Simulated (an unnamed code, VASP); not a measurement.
# SnGe in two plane-wave programs, part 2 of 2

One calculation is typed for both programs; each brings its own data sets. How far apart do they land? The cell is generated by rule, not measured, and may not be a known phase. The cell is taken from a series of runs on this material, whose earlier steps may have relaxed, scaled, displaced or heated it; both programs get it as it stands.

VASP 6.6.1 and the unnamed code.

So far: Set-up; the unnamed code: zone-centre phonons, PBEsol.

## (3) VASP: zone-centre phonons, PBEsol

Level of this step: PBEsol; plane waves and PAW (Ge_d, Sn_d); invented cell (VASP).

The same cell, functional, mesh and smearing now go to VASP, with its own data sets.

Lines of VASP's logs that name or quote its potential files are left out.

Contents of INCAR:

```
SYSTEM = SnGe
PREC = Accurate
ENCUT = 500
EDIFF = 1E-08
NELM = 120
ISMEAR = 1
SIGMA = 0.2
LREAL = .FALSE.
ALGO = Normal
GGA = PS
NBANDS = 34
LORBIT = 11
LWAVE = .FALSE.
LCHARG = .FALSE.
ISIF = 2
IBRION = 8
LASPH = .TRUE.
GGA_COMPAT = .FALSE.
KPAR = 2
```

Contents of POSCAR:

```
SnGe
1.0
    4.1148025110      0.0000000000      0.0000000000
   -2.0574012555      3.5635235061      0.0000000000
    0.0000000000      0.0000000000      6.5301797551
Ge Sn
2 2
Direct
    0.0000000000      0.0000000000      0.0000000000
    0.0000000000      0.0000000000      0.5000000000
    0.3333333333      0.6666666667      0.2500000000
    0.6666666667      0.3333333333      0.7500000000
```

Contents of KPOINTS:

```
Automatic mesh
0
Gamma
12 12 8
0 0 0
```

Potentials, in the order of the species: Ge_d and Sn_d (PBE family, release 64).

Started as:

```sh
$ mpirun -np 2 vasp_std
```

Numbers of over 12 decimals in the logs are rounded to 6 here.

The log of the run:

```text
[banner, memory and clock lines left out]
running    2 mpi-ranks, on    1 nodes
 distrk:  each k-point on    1 cores,    2 groups
 distr:  one band on    1 cores,    1 groups

 POSCAR found type information on POSCAR GeSn
 POSCAR found :  2 types and       4 ions
|                                                                             |
|               ----> ADVICE to this user running VASP <----                  |
|                                                                             |
|     You enforced a specific xc type in the INCAR file but a different       |
|     [... a line on the potential file left out ...]
|     I HOPE YOU KNOW WHAT YOU ARE DOING!                                     |
|                                                                             |

 LDA part: xc-table for (Slater+PW92), standard interpolation
 POSCAR, INCAR and KPOINTS ok, starting setup
 FFT: planning ... GRIDC
 FFT: planning ... GRID_SOFT
 FFT: planning ... GRID
 WAVECAR not read
 entering main loop
       N       E                     dE             d eps       ncg     rms          rms(c)
DAV:   1     0.499263063498E+03    0.49926E+03   -0.28154E+04  7122   0.367E+03
DAV:   2     0.727818147313E+02   -0.42648E+03   -0.42025E+03  6460   0.741E+02
DAV:   3    -0.128551691663E+02   -0.85637E+02   -0.84687E+02  7276   0.228E+02
DAV:   4    -0.178314448202E+02   -0.49763E+01   -0.49473E+01  7370   0.621E+01
DAV:   5    -0.179518945302E+02   -0.12045E+00   -0.12036E+00  8082   0.102E+01    0.330E+00
DAV:   6    -0.178330384876E+02    0.11886E+00   -0.18930E-01  8258   0.418E+00    0.181E+00
DAV:   7    -0.178039450667E+02    0.29093E-01   -0.10851E-01  7622   0.295E+00    0.310E-01
DAV:   8    -0.178022356979E+02    0.17094E-02   -0.15654E-02  7996   0.131E+00    0.754E-02
DAV:   9    -0.178022599994E+02   -0.24302E-04   -0.95784E-04  7778   0.330E-01    0.398E-02
DAV:  10    -0.178022714940E+02   -0.11495E-04   -0.13555E-04  8498   0.112E-01    0.154E-02
DAV:  11    -0.178022695642E+02    0.19298E-05   -0.26458E-05  7992   0.635E-02    0.408E-03
DAV:  12    -0.178022693356E+02    0.22858E-06   -0.38017E-06  7344   0.191E-02    0.113E-03
DAV:  13    -0.178022693919E+02   -0.56249E-07   -0.34928E-07  8084   0.678E-03    0.680E-04
DAV:  14    -0.178022694360E+02   -0.44154E-07   -0.16388E-08  4744   0.124E-03    0.389E-04
DAV:  15    -0.178022694311E+02    0.49058E-08   -0.18015E-08  3714   0.176E-03
   1 F= -.17802269E+02 E0= -.17802661E+02  d E =0.117431E-02
 Linear response reoptimize wavefunctions to high precision
DAV:   1    -0.178022694342E+02   -0.30268E-08   -0.40902E-09  4300   0.558E-04
DAV:   2    -0.178022694343E+02   -0.16189E-09   -0.99953E-10  3548   0.317E-04
DAV:   3    -0.178022694343E+02    0.61846E-10   -0.43661E-10  3506   0.194E-04
 Linear response DOF=           4
 Linear response progress:
  Degree of freedom:   1/  4
       N       E                     dE             d eps       ncg     rms          rms(c)
RMM:   1    -0.188100817788E+00   -0.18810E+00    0.70929E+00 31452   0.338E+01
RMM:   2    -0.195692209222E+00   -0.75914E-02   -0.13420E-02 37802   0.684E-01    0.524E-02
RMM:   3    -0.195807089938E+00   -0.11488E-03   -0.10306E-03 41245   0.210E-01    0.307E-02
RMM:   4    -0.195860176410E+00   -0.53086E-04   -0.13942E-04 41165   0.735E-02    0.338E-03
RMM:   5    -0.195857316147E+00    0.28603E-05   -0.17147E-05 38827   0.242E-02    0.228E-03
RMM:   6    -0.195859306667E+00   -0.19905E-05   -0.58929E-06 40874   0.945E-03    0.621E-04
RMM:   7    -0.195860076487E+00   -0.76982E-06   -0.23845E-06 41155   0.383E-03    0.270E-04
RMM:   8    -0.195861097201E+00   -0.10207E-05   -0.18965E-06 41154   0.185E-03    0.800E-05
RMM:   9    -0.195861259440E+00   -0.16224E-06   -0.85298E-07 42427   0.926E-04    0.509E-05
RMM:  10    -0.195861568211E+00   -0.30877E-06   -0.89741E-07 43170   0.507E-04    0.117E-05
RMM:  11    -0.195861737552E+00   -0.16934E-06   -0.48549E-07 41919   0.286E-04    0.381E-06
RMM:  12    -0.195861755172E+00   -0.17620E-07   -0.42345E-07 42604   0.171E-04    0.470E-06
RMM:  13    -0.195861759145E+00   -0.39725E-08   -0.23152E-07 43410   0.109E-04    0.657E-06
RMM:  14    -0.195861756123E+00    0.30213E-08   -0.13626E-07 38812   0.756E-05    0.850E-06
RMM:  15    -0.195861732442E+00    0.23682E-07   -0.76065E-08 39059   0.575E-05    0.119E-05
RMM:  16    -0.195861722978E+00    0.94636E-08   -0.54570E-08 35781   0.458E-05    0.132E-05
 first order change of Fermi-energy   0.39973E-05
 force on displaced ion       1 direction 1 :  -2.825   0.000   0.000
 Linear response progress:
  Degree of freedom:   2/  4
       N       E                     dE             d eps       ncg     rms          rms(c)
RMM:   1    -0.197139710884E+00   -0.19714E+00    0.67033E+00 13120   0.329E+01
RMM:   2    -0.204036156276E+00   -0.68964E-02   -0.13599E-02 15514   0.863E-01    0.551E-02
RMM:   3    -0.204219599447E+00   -0.18344E-03   -0.10393E-03 15691   0.285E-01    0.307E-02
RMM:   4    -0.204241094516E+00   -0.21495E-04   -0.20943E-04 16464   0.103E-01    0.988E-03
RMM:   5    -0.204249078563E+00   -0.79840E-05   -0.42399E-05 16734   0.427E-02    0.323E-03
RMM:   6    -0.204255942601E+00   -0.68640E-05   -0.58304E-05 16667   0.140E-02    0.749E-04
RMM:   7    -0.204252097119E+00    0.38455E-05   -0.74168E-06 16526   0.560E-03    0.325E-04
RMM:   8    -0.204253473008E+00   -0.13759E-05   -0.10885E-05 16989   0.233E-03    0.155E-04
RMM:   9    -0.204253513111E+00   -0.40103E-07   -0.54316E-06 17211   0.110E-03    0.544E-05
RMM:  10    -0.204253529821E+00   -0.16710E-07   -0.42234E-06 17504   0.546E-04    0.222E-05
RMM:  11    -0.204253437976E+00    0.91844E-07   -0.13696E-06 17616   0.291E-04    0.601E-06
RMM:  12    -0.204253534715E+00   -0.96738E-07   -0.18132E-06 17498   0.165E-04    0.432E-06
RMM:  13    -0.204253491480E+00    0.43234E-07   -0.51670E-07 17569   0.101E-04    0.772E-07
RMM:  14    -0.204253521069E+00   -0.29589E-07   -0.82913E-07 16896   0.679E-05    0.280E-06
RMM:  15    -0.204253494671E+00    0.26398E-07   -0.42534E-07 16355   0.504E-05    0.217E-06
RMM:  16    -0.204253485344E+00    0.93277E-08   -0.25259E-07 15777   0.407E-05    0.211E-06
RMM:  17    -0.204253510171E+00   -0.24827E-07   -0.16941E-07 16901   0.359E-05    0.309E-07
RMM:  18    -0.204253518963E+00   -0.87926E-08   -0.28859E-07 15268   0.321E-05    0.388E-07
RMM:  19    -0.204253495853E+00    0.23111E-07   -0.88321E-08 12970   0.304E-05    0.655E-07
RMM:  20    -0.204253505005E+00   -0.91522E-08   -0.13120E-07 11663   0.291E-05    0.437E-07
RMM:  21    -0.204253497950E+00    0.70554E-08   -0.55835E-08 11237   0.284E-05    0.397E-07
 first order change of Fermi-energy   0.99051E-04
 force on displaced ion       1 direction 3 :  -0.000  -0.000  -3.471
 Linear response progress:
  Degree of freedom:   3/  4
       N       E                     dE             d eps       ncg     rms          rms(c)
RMM:   1    -0.212781485423E+00   -0.21278E+00    0.51767E-01 30028   0.736E+00
RMM:   2    -0.218525460693E+00   -0.57440E-02   -0.19856E-02 43734   0.832E-01    0.592E-02
RMM:   3    -0.218612000978E+00   -0.86540E-04   -0.20293E-03 45935   0.329E-01    0.242E-02
RMM:   4    -0.218527048438E+00    0.84953E-04   -0.34726E-04 48670   0.149E-01    0.124E-02
RMM:   5    -0.218517976652E+00    0.90718E-05   -0.12008E-04 47721   0.813E-02    0.577E-03
RMM:   6    -0.218522056368E+00   -0.40797E-05   -0.27520E-05 48522   0.416E-02    0.168E-03
RMM:   7    -0.218525661826E+00   -0.36055E-05   -0.52245E-06 49113   0.203E-02    0.644E-04
RMM:   8    -0.218527810000E+00   -0.21482E-05   -0.24256E-06 50245   0.108E-02    0.574E-04
RMM:   9    -0.218527329583E+00    0.48042E-06    0.57764E-08 50136   0.617E-03    0.985E-04
RMM:  10    -0.218526660262E+00    0.66932E-06    0.54974E-08 45774   0.318E-03    0.138E-03
RMM:  11    -0.218527391100E+00   -0.73084E-06    0.24858E-07 49176   0.165E-03    0.123E-03
RMM:  12    -0.218528007706E+00   -0.61661E-06    0.83956E-08 50614   0.917E-04    0.111E-03
RMM:  13    -0.218528676373E+00   -0.66867E-06    0.16340E-07 48466   0.527E-04    0.930E-04
RMM:  14    -0.218529959035E+00   -0.12827E-05    0.18137E-08 47871   0.301E-04    0.534E-04
RMM:  15    -0.218530555901E+00   -0.59687E-06    0.27896E-08 49066   0.184E-04    0.346E-04
RMM:  16    -0.218531190908E+00   -0.63501E-06   -0.50927E-09 49639   0.128E-04    0.151E-04
RMM:  17    -0.218531578841E+00   -0.38793E-06    0.16124E-09 50020   0.949E-05    0.293E-05
RMM:  18    -0.218531648149E+00   -0.69307E-07   -0.65832E-09 40816   0.693E-05    0.890E-06
RMM:  19    -0.218531668990E+00   -0.20842E-07    0.92243E-09 43214   0.558E-05    0.431E-06
RMM:  20    -0.218531685722E+00   -0.16732E-07    0.14535E-09 40773   0.490E-05    0.873E-07
RMM:  21    -0.218531687648E+00   -0.19258E-08    0.81914E-09 39775   0.455E-05    0.109E-06
 first order change of Fermi-energy  -0.10231E-04
 force on displaced ion       3 direction 1 :  -4.052  -0.001   0.000
 Linear response progress:
  Degree of freedom:   4/  4
       N       E                     dE             d eps       ncg     rms          rms(c)
RMM:   1    -0.225472143014E+00   -0.22547E+00    0.54400E-01 10614   0.795E+00
RMM:   2    -0.230585516951E+00   -0.51134E-02   -0.24309E-02 15279   0.132E+00    0.595E-02
RMM:   3    -0.230333752572E+00    0.25176E-03    0.52173E-05 14837   0.521E-01    0.267E-02
RMM:   4    -0.230532653500E+00   -0.19890E-03   -0.46719E-04 16672   0.174E-01    0.158E-02
RMM:   5    -0.230509005335E+00    0.23648E-04   -0.15594E-04 15902   0.898E-02    0.854E-03
RMM:   6    -0.230503690364E+00    0.53150E-05   -0.24782E-05 16335   0.456E-02    0.277E-03
RMM:   7    -0.230512740321E+00   -0.90500E-05   -0.36245E-05 16882   0.216E-02    0.598E-04
RMM:   8    -0.230513691799E+00   -0.95148E-06   -0.94149E-06 16805   0.114E-02    0.696E-04
RMM:   9    -0.230513337161E+00    0.35464E-06   -0.18988E-06 17272   0.659E-03    0.938E-04
RMM:  10    -0.230513680437E+00   -0.34328E-06   -0.14114E-06 16027   0.334E-03    0.945E-04
RMM:  11    -0.230514288907E+00   -0.60847E-06   -0.27197E-06 15954   0.179E-03    0.888E-04
RMM:  12    -0.230514387837E+00   -0.98930E-07   -0.62500E-07 17972   0.977E-04    0.884E-04
 first order change of Fermi-energy  -0.12155E-03
 force on displaced ion       3 direction 3 :   0.000  -0.000  -3.819
 Linear response finished
```

Parts of OUTCAR (step 3):

```text
ion  position               nearest neighbor table
   1  0.000  0.000  0.000-   3 2.88   4 2.88   4 2.88   3 2.88   4 2.88   3 2.88
   2  0.000  0.000  0.500-   3 2.88   4 2.88   4 2.88   3 2.88   4 2.88   3 2.88
   3  0.333  0.667  0.250-   1 2.88   2 2.88   1 2.88   2 2.88   1 2.88   2 2.88
   4  0.667  0.333  0.750-   1 2.88   2 2.88   1 2.88   2 2.88   1 2.88   2 2.88

  LATTYP: Found a hexagonal cell.
 ALAT       =     4.1148025110
 C/A-ratio  =     1.5869971250

 Subroutine GETGRP returns: Found 24 space group operations
 (whereof 12 operations were pure point group operations)

The static configuration has the point symmetry D_3d.
 The point group associated with its full space group is D_6h.

 Found     95 irreducible k-points:

   k-points           NKPTS =     95   k-points in BZ     NKDIM =     95   number of bands    NBANDS=     34

   dimension x,y,z NGX =    30 NGY =   30 NGZ =   48
   dimension x,y,z NGXF=    60 NGYF=   60 NGZF=   96

   ENCUT  =  500.0 eV  36.75 Ry    6.06 a.u.   7.50  7.50 11.91*2*pi/ulx,y,z

   NELECT =      56.0000    total number of electrons

 k-points in reciprocal lattice and weights: Automatic mesh
   0.00000000  0.00000000  0.00000000       0.001
   0.08333333  0.00000000  0.00000000       0.005
   0.16666667  0.00000000  0.00000000       0.005
   0.25000000  0.00000000  0.00000000       0.005
   0.33333333  0.00000000  0.00000000       0.005
   0.41666667  0.00000000  0.00000000       0.005
   0.50000000  0.00000000  0.00000000       0.003
   0.08333333  0.08333333  0.00000000       0.005
   0.16666667  0.08333333  0.00000000       0.010
[...]
0.33333333  0.25000000  0.50000000       0.010
   0.33333333  0.33333333  0.50000000       0.002

 average (electrostatic) potential at core
       1 -72.0487       2 -72.0487       3 -99.9115       4 -99.9115

  Total       -0.0320083     -0.0320083     -0.0291808      0.0000000      0.0000000     -0.0000000
  in kB       -0.5355733     -0.5355733     -0.4882631      0.0000000      0.0000000     -0.0000000
  external PRESSURE =      -0.5198032 kB  Pullay stress =       0.0000000 kB

  energy-cutoff  :      500.00
  volume of cell :       95.75
      direct lattice vectors                 reciprocal lattice vectors
     4.114802511  0.000000000  0.000000000     0.243025029  0.140310566  0.000000000
    -2.057401255  3.563523506  0.000000000     0.000000000  0.280621132  0.000000000
     0.000000000  0.000000000  6.530179755     0.000000000  0.000000000  0.153135141

 POSITION                                       TOTAL-FORCE (eV/Angst)
 -----------------------------------------------------------------------------------
      0.00000      0.00000      0.00000         0.000000      0.000000     -0.000000
      0.00000      0.00000      3.26509         0.000000      0.000000     -0.000000
     -0.00000      2.37568      1.63254        -0.000000     -0.000000      0.000000
      2.05740      1.18784      4.89763         0.000000      0.000000      0.000000
 -----------------------------------------------------------------------------------
    total drift:                               -0.000000      0.000000     -0.000000

 Eigenvectors and eigenvalues of the dynamical matrix
 ----------------------------------------------------

   1 f  =    4.419931 THz    27.771248 2PiTHz  147.433042 cm-1    18.279359 meV
             X         Y         Z           dx          dy          dz
      0.000000  0.000000  0.000000     0.000002   -0.555692   -0.000000
      0.000000  0.000000  3.265090     0.000002   -0.555692    0.000000
     -0.000000  2.375682  1.632545    -0.000002    0.437272    0.000000
      2.057401  1.187841  4.897635    -0.000002    0.437272    0.000000

   2 f  =    4.419931 THz    27.771248 2PiTHz  147.433042 cm-1    18.279359 meV
             X         Y         Z           dx          dy          dz
      0.000000  0.000000  0.000000    -0.555692   -0.000002   -0.000000
      0.000000  0.000000  3.265090    -0.555692   -0.000002    0.000000
     -0.000000  2.375682  1.632545     0.437272    0.000002   -0.000000
      2.057401  1.187841  4.897635     0.437272    0.000002    0.000000

   3 f  =    4.159806 THz    26.136833 2PiTHz  138.756199 cm-1    17.203568 meV
             X         Y         Z           dx          dy          dz
      0.000000  0.000000  0.000000    -0.000000   -0.000000    0.707107
      0.000000  0.000000  3.265090    -0.000000   -0.000000   -0.707107
     -0.000000  2.375682  1.632545     0.000000    0.000000   -0.000000
      2.057401  1.187841  4.897635    -0.000000   -0.000000    0.000000

   4 f  =    3.473538 THz    21.824884 2PiTHz  115.864764 cm-1    14.365393 meV
             X         Y         Z           dx          dy          dz
      0.000000  0.000000  0.000000    -0.000000   -0.000000    0.000000
      0.000000  0.000000  3.265090    -0.000000   -0.000000    0.000000
     -0.000000  2.375682  1.632545     0.000000    0.000000    0.707107
      2.057401  1.187841  4.897635    -0.000000   -0.000000   -0.707107

   5 f  =    3.117756 THz    19.589437 2PiTHz  103.997134 cm-1    12.893996 meV
             X         Y         Z           dx          dy          dz
      0.000000  0.000000  0.000000    -0.000000    0.000000   -0.558333
      0.000000  0.000000  3.265090    -0.000000    0.000000   -0.558333
     -0.000000  2.375682  1.632545     0.000000   -0.000000    0.433894
      2.057401  1.187841  4.897635    -0.000000    0.000000    0.433894

   6 f  =    3.035476 THz    19.072459 2PiTHz  101.252583 cm-1    12.553715 meV
             X         Y         Z           dx          dy          dz
      0.000000  0.000000  0.000000     0.000000   -0.000000    0.000000
      0.000000  0.000000  3.265090     0.000000    0.000000    0.000000
     -0.000000  2.375682  1.632545    -0.000012   -0.707107   -0.000000
      2.057401  1.187841  4.897635     0.000012    0.707107   -0.000000

   7 f  =    3.035476 THz    19.072459 2PiTHz  101.252583 cm-1    12.553715 meV
             X         Y         Z           dx          dy          dz
      0.000000  0.000000  0.000000    -0.000000   -0.000000   -0.000000
      0.000000  0.000000  3.265090    -0.000000    0.000000   -0.000000
     -0.000000  2.375682  1.632545    -0.707107    0.000012    0.000000
      2.057401  1.187841  4.897635     0.707107   -0.000012    0.000000

   8 f  =    2.636795 THz    16.567470 2PiTHz   87.954003 cm-1    10.904902 meV
             X         Y         Z           dx          dy          dz
      0.000000  0.000000  0.000000     0.000012   -0.707107    0.000000
      0.000000  0.000000  3.265090    -0.000012    0.707107   -0.000000
     -0.000000  2.375682  1.632545     0.000000    0.000000    0.000000
      2.057401  1.187841  4.897635    -0.000000   -0.000000    0.000000

   9 f  =    2.636795 THz    16.567470 2PiTHz   87.954003 cm-1    10.904902 meV
             X         Y         Z           dx          dy          dz
      0.000000  0.000000  0.000000     0.707107    0.000012    0.000000
      0.000000  0.000000  3.265090    -0.707107   -0.000012   -0.000000
     -0.000000  2.375682  1.632545     0.000000    0.000000   -0.000000
      2.057401  1.187841  4.897635    -0.000000   -0.000000   -0.000000

  10 f/i=    0.009624 THz     0.060467 2PiTHz    0.321010 cm-1     0.039800 meV
             X         Y         Z           dx          dy          dz
      0.000000  0.000000  0.000000     0.000000   -0.000000    0.433894
      0.000000  0.000000  3.265090     0.000000   -0.000000    0.433894
     -0.000000  2.375682  1.632545     0.000000   -0.000000    0.558333
      2.057401  1.187841  4.897635     0.000000   -0.000000    0.558333

  11 f/i=    0.013163 THz     0.082706 2PiTHz    0.439072 cm-1     0.054438 meV
             X         Y         Z           dx          dy          dz
      0.000000  0.000000  0.000000     0.269155    0.344619    0.000000
      0.000000  0.000000  3.265090     0.269155    0.344619    0.000000
     -0.000000  2.375682  1.632545     0.342046    0.437947    0.000000
      2.057401  1.187841  4.897635     0.342046    0.437947    0.000000

  12 f/i=    0.013163 THz     0.082706 2PiTHz    0.439072 cm-1     0.054438 meV
             X         Y         Z           dx          dy          dz
      0.000000  0.000000  0.000000     0.344619   -0.269155   -0.000000
      0.000000  0.000000  3.265090     0.344619   -0.269155   -0.000000
     -0.000000  2.375682  1.632545     0.437947   -0.342046   -0.000000
      2.057401  1.187841  4.897635     0.437947   -0.342046   -0.000000

 ELASTIC MODULI CONTR FROM IONIC RELAXATION (kBar)
 Direction    XX          YY          ZZ          XY          YZ          ZX
 --------------------------------------------------------------------------------
 XX         -96.3615     96.3615     -0.0000     -0.0000      0.0000      0.0000
 YY          96.3615    -96.3615      0.0000      0.0000      0.0000      0.0000
 ZZ          -0.0000      0.0000     -0.0000     -0.0000      0.0000      0.0000
 XY          -0.0000      0.0000     -0.0000    -96.3615      0.0000      0.0000
 YZ           0.0000      0.0000      0.0000      0.0000      0.0000      0.0000
 ZX           0.0000      0.0000      0.0000      0.0000      0.0000      0.0000
 --------------------------------------------------------------------------------
```

## (4) Side by side

Known differences besides the potentials themselves: the cutoff is 420 eV in the unnamed code and 500 eV in VASP; the unnamed code makes its cores anew for this functional, VASP keeps those of its PBE data sets. Total energies have different zeros and are not compared.

Compared:

```tsv
quantity	unnamed code	VASP	difference
optical mode 1 to 2 (cm⁻¹)	87.8	88.0	-0.16 %
optical mode 3 to 4 (cm⁻¹)	100.1	101.3	-1.12 %
optical mode 5 (cm⁻¹)	103.2	104.0	-0.78 %
optical mode 6 (cm⁻¹)	115.1	115.9	-0.65 %
optical mode 7 (cm⁻¹)	137.6	138.8	-0.87 %
optical mode 8 to 9 (cm⁻¹)	146.8	147.4	-0.46 %
```

Modes are paired by rising frequency, not by their patterns, so a pair may set unlike modes beside each other; they are those without the splitting of longitudinal modes.

## (5) What came out

| Quantity | Value |
| --- | --- |
| r.m.s. difference of the optical zone-centre modes, each program's sorted by frequency (zone-centre phonons, PBEsol) | 0.83 cm⁻¹ |
| difference in optical mode 3 to 4 (zone-centre phonons, PBEsol) | -1.1 % |

**Reading.** The r.m.s. difference of the optical zone-centre modes, each program's sorted by frequency is 0.83 cm⁻¹ (zone-centre phonons, PBEsol). Among the rows given in per cent, the largest difference of the zone-centre phonons, PBEsol pair is in optical mode 3 to 4, -1.1 %. Such differences can come from data sets, numerical settings and the points named under the comparisons, not from the functional's error against experiment.

[Lines on the potential files, build, host, timing and source positions are cut from VASP's logs without a mark.]

[Logs are printed without paths, hosts, clocks, repeated set-up lines and the standing remarks that a program may print on its own settings, such as how far it seeks lower states.]

[Hosts, paths, dates, database ids (printed as entryN), source tags and the programs' standing remarks are cut or masked in the printed files.]

[VASP runs that did not converge can be left out without a line of their own.]
